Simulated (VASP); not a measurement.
A 71-atom supercell of AlN (wurtzite) holds N vacancy in charge state -1. It is relaxed twice, with the total moment held at 0 and at 2 μB. Calculation: PBE GGA, VASP's PBE PAW potentials (set 64) (plane waves; VASP 6.6.1). Settings: PREC = Normal, LREAL = Auto, ISYM = 0, NELECT = 284.0, EDIFF = 1E-5, 400 eV cut-off, 1×1×1 Γ-centred mesh, Gaussian smearing of 0.050 eV, potentials Al N.

The cell is charged, with a uniform compensating background. The supercell is sampled at Γ alone, which is coarse: total energies, pressure and levels can be off, energies of defects by several tenths of an eV.

**Question.** Which spin state lies lower, and by how much?

**Answer.** The state with 0 μB lies lower, by 0.16 eV.

The cell is a supercell with a defect, built from AlN (wurtzite).
